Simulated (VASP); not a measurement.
# ZnP (Pm-3m) in VASP: settings compared

Aim: see how the results for ZnP move with the level of theory and the settings. Levels: RPBE, revPBE, BLYP. Tasks: band structure.

Program: VASP 6.6.1. These are calculated values, not measurements. Logs are shortened: lines on timing, memory, paths and dates and some standing lists are left out, and cuts for length are marked.

**1. Starting point**

Symmetry: Pm-3m, No. 221, cubic system. Conventional cell: a = 3.419 Å, b = 3.419 Å, c = 3.419 Å, α = 90.00°, β = 90.00°, γ = 90.00°. Around Zn (site symmetry m-3m) lie 8 P at 2.96 Å. P (site symmetry m-3m) is surrounded by 8 Zn at 2.96 Å.

The cell was built by a generator and needn't be a form met in nature.

**2. Band structure, RPBE**

INCAR reads:

```
SYSTEM = ZnP
ALGO = Normal
EDIFF = 1E-6
ENCUT = 520
GGA = RP
ISIF = 2
ISMEAR = -1
LASPH = .TRUE.
LCHARG = .FALSE.
LREAL = .FALSE.
LWAVE = .FALSE.
NBANDS = 16
NELM = 80
PREC = Accurate
SIGMA = 0.05
```

KPOINTS reads:

```
k-points
0
G
  8 8 8
  0 0 0
```

POSCAR reads:

```
ZnP
1.0
    3.4193851600      0.0000000000      0.0000000000
    0.0000000000      3.4193851600      0.0000000000
    0.0000000000      0.0000000000      3.4193851600
Zn P
1 1
Direct
    0.0000000000      0.0000000000      0.0000000000
    0.5000000000      0.5000000000      0.5000000000
```

KPOINTS_OPT reads:

```
path GXMGRX,MR
15
line-mode
reciprocal
 0.0000000000  0.0000000000  0.0000000000  G
 0.0000000000  0.5000000000  0.0000000000  X

 0.0000000000  0.5000000000  0.0000000000  X
 0.5000000000  0.5000000000  0.0000000000  M

 0.5000000000  0.5000000000  0.0000000000  M
 0.0000000000  0.0000000000  0.0000000000  G

 0.0000000000  0.0000000000  0.0000000000  G
 0.5000000000  0.5000000000  0.5000000000  R

 0.5000000000  0.5000000000  0.5000000000  R
 0.0000000000  0.5000000000  0.0000000000  X

 0.5000000000  0.5000000000  0.0000000000  M
 0.5000000000  0.5000000000  0.5000000000  R
```

Potentials or basis: VASP PAW PBE potentials, release 64 (Zn, P).

Launch:

```sh
$ cat potpaw_PBE.64/Zn/POTCAR potpaw_PBE.64/P/POTCAR > POTCAR
$ mpirun -np 1 vasp_std > vasp.out
```

OUTCAR:

```text
SYSTEM = ZnP
   EDIFF = 1E-6
   ENCUT = 520
   GGA = RP
   ISIF = 2
   ISMEAR = -1
   LASPH = .TRUE.
   LREAL = .FALSE.
   NELM = 80
   PREC = Accurate

 ion  position               nearest neighbor table
   1  0.000  0.000  0.000-   2 2.96   2 2.96   2 2.96   2 2.96   2 2.96   2 2.96   2 2.96   2 2.96

   2  0.500  0.500  0.500-   1 2.96   1 2.96   1 2.96   1 2.96   1 2.96   1 2.96   1 2.96   1 2.96

  LATTYP: Found a simple cubic cell.
 ALAT       =     3.4193851600

  Lattice vectors:

 A1 = (   3.4193851600,   0.0000000000,   0.0000000000)
 A2 = (   0.0000000000,   3.4193851600,   0.0000000000)
 A3 = (   0.0000000000,   0.0000000000,   3.4193851600)

Analysis of symmetry for initial positions (statically):
=====================================================================
 Subroutine PRICEL returns:
 Original cell was already a primitive cell.

 Routine SETGRP: Setting up the symmetry group for a
 simple cubic supercell.

 Subroutine GETGRP returns: Found 48 space group operations
 (whereof 48 operations were pure point group operations)
 out of a pool of 48 trial point group operations.

The static configuration has the point symmetry O_h .

Analysis of symmetry for dynamics (positions and initial velocities):
=====================================================================
 Subroutine PRICEL returns:
 Original cell was already a primitive cell.

 Routine SETGRP: Setting up the symmetry group for a
 simple cubic supercell.

 Subroutine GETGRP returns: Found 48 space group operations
 (whereof 48 operations were pure point group operations)
 out of a pool of 48 trial point group operations.

The dynamic configuration has the point symmetry O_h .

 Subroutine INISYM returns: Found 48 space group operations
 (whereof 48 operations are pure point group operations),
 and found     1 'primitive' translations

----------------------------------------------------------------------------------------

                                     Primitive cell

  volume of cell :      39.9801

  direct lattice vectors                    reciprocal lattice vectors
     3.419385160  0.000000000  0.000000000     0.292450237  0.000000000  0.000000000
     0.000000000  3.419385160  0.000000000     0.000000000  0.292450237  0.000000000
     0.000000000  0.000000000  3.419385160     0.000000000  0.000000000  0.292450237

  length of vectors
     3.419385160  3.419385160  3.419385160     0.292450237  0.292450237  0.292450237

  position of ions in fractional coordinates (direct lattice)
     0.000000000  0.000000000  0.000000000
     0.500000000  0.500000000  0.500000000

  ion indices of the primitive-cell ions
   primitive index   ion index
                 1           1
                 2           2

----------------------------------------------------------------------------------------

 KPOINTS: k-points

Automatic generation of k-mesh.
 Grid dimensions read from file:
 generate k-points for:    8    8    8

 Generating k-lattice:

  Cartesian coordinates                     Fractional coordinates (reciprocal lattice)
     0.036556280  0.000000000  0.000000000     0.125000000  0.000000000  0.000000000
     0.000000000  0.036556280  0.000000000     0.000000000  0.125000000  0.000000000
     0.000000000  0.000000000  0.036556280     0.000000000  0.000000000  0.125000000

  Length of vectors
     0.036556280  0.036556280  0.036556280

  Shift w.r.t. Gamma in fractional coordinates (k-lattice)
     0.000000000  0.000000000  0.000000000

 Subroutine IBZKPT returns following result:
 ===========================================

 Found     35 irreducible k-points:

 Following reciprocal coordinates:
            Coordinates               Weight
  0.000000  0.000000  0.000000      1.000000
  0.125000  0.000000  0.000000      6.000000
  0.250000  0.000000  0.000000      6.000000
  0.375000  0.000000  0.000000      6.000000
  0.500000  0.000000  0.000000      3.000000
  0.125000  0.125000  0.000000     12.000000
[... 16 lines left out ...]
  0.375000  0.375000  0.125000     24.000000
  0.500000  0.375000  0.125000     24.000000
 [... further k-points ...]
   k-points           NKPTS =     35   k-points in BZ     NKDIM =     35   number of bands    NBANDS=     16
   number of dos      NEDOS =    301   number of ions     NIONS =      2
   total plane-waves  NPLWV =  21952
   dimension x,y,z NGX =    28 NGY =   28 NGZ =   28
   dimension x,y,z NGXF=    56 NGYF=   56 NGZF=   56
   ions per type =               1   1
   NGX,Y,Z   is equivalent  to a cutoff of  13.61, 13.61, 13.61 a.u.
   NGXF,Y,Z  is equivalent  to a cutoff of  27.23, 27.23, 27.23 a.u.
 SYSTEM =  ZnP
   PREC   = accura    normal or accurate (medium, high low for compatibility)
   ISTART =      0    job   : 0-new  1-cont  2-samecut
   ICHARG =      2    charge: 1-file 2-atom 10-const
   ISPIN  =      1    spin polarized calculation?
   LNONCOLLINEAR =      F non collinear calculations
   LSORBIT =      F    spin-orbit coupling
   LASPH  =      T    aspherical Exc in radial PAW
   ENCUT  =  520.0 eV  38.22 Ry    6.18 a.u.   6.36  6.36  6.36*2*pi/ulx,y,z
   NELM   =     80;   NELMIN=  2; NELMDL= -5     # of ELM steps
   EDIFF  = 0.1E-05   stopping-criterion for ELM
   LREAL  =      F    real-space projection
   EDIFFG = 0.1E-04   stopping-criterion for IOM
   NSW    =      0    number of steps for IOM
   IBRION =     -1    ionic relax: 0-MD 1-quasi-New 2-CG
   NFREE  =      0    steps in history (QN), initial steepest desc. (CG)
   ISIF   =      2    stress and relaxation
   ISYM   =      2    0-nonsym 1-usesym 2-fastsym
   POTIM  = 0.5000    time-step for ionic-motion
   TEBEG  =    0.0;   TEEND  =   0.0 temperature during run
   PSTRESS=    0.0 pullay stress
   NELECT =      17.0000    total number of electrons
   NUPDOWN=      -1.0000    fix difference up-down
   EMIN   =  10.00;   EMAX   =-10.00  energy-range for DOS
   EFERMI =   0.00;   METHOD = LEGACY
   ISMEAR =    -1;   SIGMA  =   0.05  broadening in eV -4-tet -1-fermi 0-gaus
   EFERMI_NEDOS =   21; number of points for ismear=-14 and -15
   IALGO  =     38    algorithm
   IMIX   =      4    mixing-type and parameters
     AMIX     =   0.40;   BMIX     =  1.00
     AMIX_MAG =   1.60;   BMIX_MAG =  1.00
  volume/ion in A,a.u.               =      19.99       134.90
  Fermi-wavevector in a.u.,A,eV,Ry     =   1.231052  2.326351 20.619485  1.515489
  Thomas-Fermi vector in A             =   2.365877
   LORBIT       =      0    0 simple, 1 ext, 2 COOP (PROOUT), +10 PAW based schemes
   GGA     = RP    functional components
   LHFCALC =     F    Hartree Fock is set to
   AEXX    =    0.0000 exact exchange contribution
   IVDW    =     0    specifies the selected vdW correction
   LEPSILON=     F    determine dielectric tensor
   LRPA    =     F    only Hartree local field effects (RPA)
 non-spin polarized calculation
  energy-cutoff  :      520.00
  volume of cell :       39.98
 maximum number of plane-waves:      1108
 NGX is ok and might be reduce to    28
   NGX = 13   NGY = 13   NGZ = 13

 number of electron      16.9999993 magnetization

 Free energy of the ion-electron system (eV)
  ---------------------------------------------------
  ext. energy  EPLUGINS =         0.00000000
  ---------------------------------------------------
  free energy    TOTEN  =        -4.62316336 eV

  energy without entropy =       -4.61408617  energy(sigma->0) =       -4.61862476

 E-fermi :   3.5067     XC(G=0): -10.0470

 val. band max:        3.4957343112   @ k =   0.3750   0.3750   0.0000
 cond. band min:       3.6338218217   @ k =   0.1250   0.1250   0.0000
 fundamental gap:      0.1380875105
 Fermi energy:         3.5066533823

 k-point     1 :       0.0000    0.0000    0.0000
  band No.  band energies     occupation
      1      -8.2139      2.00000
      2      -3.3747      2.00000
      3      -3.3747      2.00000
      4      -3.1370      2.00000
      5      -3.1370      2.00000
      6      -3.1370      2.00000
[... 8 lines left out ...]
     15      14.3522      0.00000
     16      17.0229      0.00000

 k-point     2 :       0.1250    0.0000    0.0000
  band No.  band energies     occupation
      1      -8.0606      2.00000
      2      -3.3692      2.00000
      3      -3.3584      2.00000
      4      -3.1559      2.00000
      5      -3.1559      2.00000
      6      -3.1352      2.00000
[... 8 lines left out ...]
     15      13.7011      0.00000
     16      17.1036      0.00000

 k-point     3 :       0.2500    0.0000    0.0000
  band No.  band energies     occupation
      1      -7.6292      2.00000
      2      -3.3558      2.00000
      3      -3.3387      2.00000
      4      -3.2002      2.00000
      5      -3.2002      2.00000
      6      -3.1308      2.00000
[... 8 lines left out ...]
     15      13.9218      0.00000
     16      16.5318      0.00000

 k-point     4 :       0.3750    0.0000    0.0000
  band No.  band energies     occupation
      1      -7.0492      2.00000
      2      -3.4152      2.00000
      3      -3.3424      2.00000
      4      -3.2430      2.00000
      5      -3.2430      2.00000
      6      -3.1265      2.00000
[... 8 lines left out ...]
     15      14.8340      0.00000
     16      16.6924      0.00000
[... 324 lines left out ...]
 k-point    22 :       0.5000    0.2500    0.1250
  band No.  band energies     occupation
      1      -6.2194      2.00000
      2      -3.3144      2.00000
      3      -3.3048      2.00000
      4      -3.2358      2.00000
      5      -3.1626      2.00000
      6      -3.0783      2.00000
[... 8 lines left out ...]
     15      14.6635      0.00000
     16      15.5237      0.00000

 k-point    23 :       0.3750    0.3750    0.1250
  band No.  band energies     occupation
      1      -6.0815      2.00000
      2      -3.3139      2.00000
      3      -3.2536      2.00000
      4      -3.2479      2.00000
      5      -3.1078      2.00000
      6      -3.0280      2.00000
[... 8 lines left out ...]
     15      15.3651      0.00000
     16      15.4155      0.00000

 k-point    24 :       0.5000    0.3750    0.1250
  band No.  band energies     occupation
      1      -5.8912      2.00000
      2      -3.2835      2.00000
      3      -3.2808      2.00000
      4      -3.2405      2.00000
      5      -3.0800      2.00000
      6      -2.9423      2.00000
[... 8 lines left out ...]
     15      15.1598      0.00000
     16      15.5168      0.00000

 [... further k-points ...]

------------------------ aborting loop because EDIFF is reached ----------------------------------------

  FORCE on cell =-STRESS in cart. coord.  units (eV):
  Direction    XX          YY          ZZ          XY          YZ          ZX
  --------------------------------------------------------------------------------------
  -------------------------------------------------------------------------------------
  Total       -2.5324172     -2.5324172     -2.5324172      0.0000000      0.0000000     -0.0000000
  in kB     -101.4849812   -101.4849812   -101.4849812      0.0000000      0.0000000     -0.0000000
  external PRESSURE =    -101.4849812 kB  Pullay stress =       0.0000000 kB

 VOLUME and BASIS-vectors are now :
 -----------------------------------------------------------------------------
  energy-cutoff  :      520.00
  volume of cell :       39.98
      direct lattice vectors                 reciprocal lattice vectors
     3.419385160  0.000000000  0.000000000     0.292450237  0.000000000  0.000000000
     0.000000000  3.419385160  0.000000000     0.000000000  0.292450237  0.000000000
     0.000000000  0.000000000  3.419385160     0.000000000  0.000000000  0.292450237

 POSITION                                       TOTAL-FORCE (eV/Angst)
 -----------------------------------------------------------------------------------
      0.00000      0.00000      0.00000         0.000000      0.000000      0.000000
      1.70969      1.70969      1.70969         0.000000      0.000000      0.000000
 -----------------------------------------------------------------------------------
    total drift:                               -0.000000      0.000000     -0.000000

  FREE ENERGIE OF THE ION-ELECTRON SYSTEM (eV)
  ---------------------------------------------------
  free  energy   TOTEN  =        -4.6231633570 eV

  energy  without entropy=       -4.6140861654  energy(sigma->0) =       -4.61862476
```

Wall time 26 s (1 thread of Intel Xeon Platinum 8488C (Sapphire Rapids), shared host); peak memory 0.18 GiB.

What came out:

* Free energy: -4.6232 eV
* Pressure: -10.1 GPa
* Band gap along the path: none (metal or under the smearing width)

Levels at the corners of the path, in eV from the Fermi level:
| point | band 5 | band 6 | band 7 | band 8 | band 9 | band 10 | band 11 | band 12 | band 13 | band 14 |
| --- | --- | --- | --- | --- | --- | --- | --- | --- | --- | --- |
| Γ | -6.64 | -6.64 | -0.17 | -0.17 | -0.17 | -0.17 | 5.49 | 5.49 | 10.85 | 10.85 |
| X | -6.77 | -6.63 | -5.72 | 1.16 | 1.16 | 3.94 | 4.42 | 6.30 | 6.30 | 6.92 |
| X | -6.77 | -6.63 | -5.72 | 1.16 | 1.16 | 3.94 | 4.42 | 6.30 | 6.30 | 6.92 |
| M | -6.55 | -6.30 | -3.95 | -3.95 | -1.87 | 1.62 | 7.90 | 7.90 | 8.38 | 9.70 |
| M | -6.55 | -6.30 | -3.95 | -3.95 | -1.87 | 1.62 | 7.90 | 7.90 | 8.38 | 9.70 |
| Γ | -6.64 | -6.64 | -0.17 | -0.17 | -0.17 | -0.17 | 5.49 | 5.49 | 10.85 | 10.85 |
| Γ | -6.64 | -6.64 | -0.17 | -0.17 | -0.17 | -0.17 | 5.49 | 5.49 | 10.85 | 10.85 |
| R | -6.54 | -6.54 | -1.73 | -1.73 | -1.73 | 1.17 | 1.27 | 1.27 | 1.27 | 17.35 |
| R | -6.54 | -6.54 | -1.73 | -1.73 | -1.73 | 1.17 | 1.27 | 1.27 | 1.27 | 17.35 |
| X | -6.77 | -6.63 | -5.72 | 1.16 | 1.16 | 3.94 | 4.42 | 6.30 | 6.30 | 6.92 |
| M | -6.55 | -6.30 | -3.95 | -3.95 | -1.87 | 1.62 | 7.90 | 7.90 | 8.38 | 9.70 |
| R | -6.54 | -6.54 | -1.73 | -1.73 | -1.73 | 1.17 | 1.27 | 1.27 | 1.27 | 17.35 |

Caveat: the PAW data sets were made with another functional, which shifts forces and pressure a little.

**3. Band structure, revPBE**

INCAR: that of step 2 with these lines changed.

```diff
@@ -4,3 +4,3 @@
 ENCUT = 520
-GGA = RP
+GGA = RE
 ISIF = 2
```

KPOINTS is that of step 2.

POSCAR is that of step 2.

KPOINTS_OPT is that of step 2.

Potentials or basis: VASP PAW PBE potentials, release 64 (Zn, P).

Launch:

```sh
$ cat potpaw_PBE.64/Zn/POTCAR potpaw_PBE.64/P/POTCAR > POTCAR
$ mpirun -np 1 vasp_std > vasp.out
```

Wall time 25 s (1 thread of Intel Xeon Platinum 8488C (Sapphire Rapids), shared host); peak memory 0.17 GiB.

The run converged. Its results:

```yaml
Free_energy: -4.7097 eV
Pressure: -10.7 GPa
Band_gap_along_the_path: none (metal or under the smearing width)
```

Levels at the corners of the path, in eV from the Fermi level:
| point | band 5 | band 6 | band 7 | band 8 | band 9 | band 10 | band 11 | band 12 | band 13 | band 14 |
| --- | --- | --- | --- | --- | --- | --- | --- | --- | --- | --- |
| Γ | -6.64 | -6.64 | -0.19 | -0.16 | -0.16 | -0.16 | 5.50 | 5.50 | 10.83 | 10.83 |
| X | -6.77 | -6.63 | -5.72 | 1.17 | 1.17 | 3.93 | 4.41 | 6.30 | 6.30 | 6.93 |
| X | -6.77 | -6.63 | -5.72 | 1.17 | 1.17 | 3.93 | 4.41 | 6.30 | 6.30 | 6.93 |
| M | -6.55 | -6.30 | -3.94 | -3.94 | -1.89 | 1.62 | 7.89 | 7.89 | 8.39 | 9.68 |
| M | -6.55 | -6.30 | -3.94 | -3.94 | -1.89 | 1.62 | 7.89 | 7.89 | 8.39 | 9.68 |
| Γ | -6.64 | -6.64 | -0.19 | -0.16 | -0.16 | -0.16 | 5.50 | 5.50 | 10.83 | 10.83 |
| Γ | -6.64 | -6.64 | -0.19 | -0.16 | -0.16 | -0.16 | 5.50 | 5.50 | 10.83 | 10.83 |
| R | -6.54 | -6.54 | -1.72 | -1.72 | -1.72 | 1.14 | 1.27 | 1.27 | 1.27 | 17.38 |
| R | -6.54 | -6.54 | -1.72 | -1.72 | -1.72 | 1.14 | 1.27 | 1.27 | 1.27 | 17.38 |
| X | -6.77 | -6.63 | -5.72 | 1.17 | 1.17 | 3.93 | 4.41 | 6.30 | 6.30 | 6.93 |
| M | -6.55 | -6.30 | -3.94 | -3.94 | -1.89 | 1.62 | 7.89 | 7.89 | 8.39 | 9.68 |
| R | -6.54 | -6.54 | -1.72 | -1.72 | -1.72 | 1.14 | 1.27 | 1.27 | 1.27 | 17.38 |

Caveat: the PAW data sets were made with another functional, which shifts forces and pressure a little.

**4. Band structure, BLYP**

INCAR: that of step 3 with these lines changed.

```diff
@@ -1,2 +1,6 @@
 SYSTEM = ZnP
+AGGAC = 1.0
+AGGAX = 1.0
+ALDAC = 0.0
+ALDAX = 1.0
 ALGO = Normal
@@ -4,3 +8,3 @@
 ENCUT = 520
-GGA = RE
+GGA = B5
 ISIF = 2
```

KPOINTS is that of step 3.

POSCAR is that of step 3.

KPOINTS_OPT is that of step 3.

Launch:

```sh
$ cat potpaw_PBE.64/Zn/POTCAR potpaw_PBE.64/P/POTCAR > POTCAR
$ mpirun -np 1 vasp_std > vasp.out
```

Run time: 32 s. Hardware: 1 thread of Intel Xeon Platinum 8488C (Sapphire Rapids), shared host; peak memory 0.17 GiB.

The run converged. Its results:

| Item | Value |
| --- | --- |
| Free energy | -3.8960 eV |
| Pressure | -6.5 GPa |
| Band gap along the path | none (metal or under the smearing width) |

Levels at the corners of the path, in eV from the Fermi level:
| point | band 5 | band 6 | band 7 | band 8 | band 9 | band 10 | band 11 | band 12 | band 13 | band 14 |
| --- | --- | --- | --- | --- | --- | --- | --- | --- | --- | --- |
| Γ | -6.80 | -6.80 | -0.38 | -0.15 | -0.15 | -0.15 | 5.91 | 5.91 | 10.61 | 10.61 |
| X | -6.92 | -6.79 | -5.72 | 1.14 | 1.14 | 4.04 | 4.17 | 6.33 | 6.33 | 7.30 |
| X | -6.92 | -6.79 | -5.72 | 1.14 | 1.14 | 4.04 | 4.17 | 6.33 | 6.33 | 7.30 |
| M | -6.71 | -6.45 | -3.78 | -3.78 | -1.96 | 1.56 | 7.89 | 7.89 | 8.70 | 9.47 |
| M | -6.71 | -6.45 | -3.78 | -3.78 | -1.96 | 1.56 | 7.89 | 7.89 | 8.70 | 9.47 |
| Γ | -6.80 | -6.80 | -0.38 | -0.15 | -0.15 | -0.15 | 5.91 | 5.91 | 10.61 | 10.61 |
| Γ | -6.80 | -6.80 | -0.38 | -0.15 | -0.15 | -0.15 | 5.91 | 5.91 | 10.61 | 10.61 |
| R | -6.70 | -6.70 | -1.63 | -1.63 | -1.63 | 0.83 | 1.48 | 1.48 | 1.48 | 17.49 |
| R | -6.70 | -6.70 | -1.63 | -1.63 | -1.63 | 0.83 | 1.48 | 1.48 | 1.48 | 17.49 |
| X | -6.92 | -6.79 | -5.72 | 1.14 | 1.14 | 4.04 | 4.17 | 6.33 | 6.33 | 7.30 |
| M | -6.71 | -6.45 | -3.78 | -3.78 | -1.96 | 1.56 | 7.89 | 7.89 | 8.70 | 9.47 |
| R | -6.70 | -6.70 | -1.63 | -1.63 | -1.63 | 0.83 | 1.48 | 1.48 | 1.48 | 17.49 |

Caveat: the PAW data sets were made with another functional, which shifts forces and pressure a little.

**5. For comparison**

An earlier run on the cell as given: functional PBE; potentials or basis VASP PAW PBE potentials, release 64 (Zn, P); cutoff 520 eV; k mesh 8 × 8 × 8; occupations fermi-dirac, width 0.05 eV; no spin polarisation.

- Pressure: -11.8 GPa
- Band gap on the k mesh: none (metal or under the smearing width)

**6. Summary**

```tsv
task	level	pressure (GPa)
band structure	RPBE	-10.1
band structure	revPBE	-10.7
band structure	BLYP	-6.5
single point	PBE	-11.8
```

Alike in all rows: potentials or basis VASP PAW PBE potentials, release 64 (Zn, P); no spin polarisation; cell as given; k mesh 8 × 8 × 8; cutoff (eV) 520; smearing fermi-dirac 0.05 eV.

The pressure there spans -11.8 GPa (PBE) to -6.5 GPa (BLYP); a positive pressure means that this level wants a larger cell, a negative one a smaller.

Caveats: the PAW data sets were made with another functional, which shifts forces and pressure a little (some runs).

Total energies depend on the potentials used, so only differences within one code and one set of settings carry meaning.
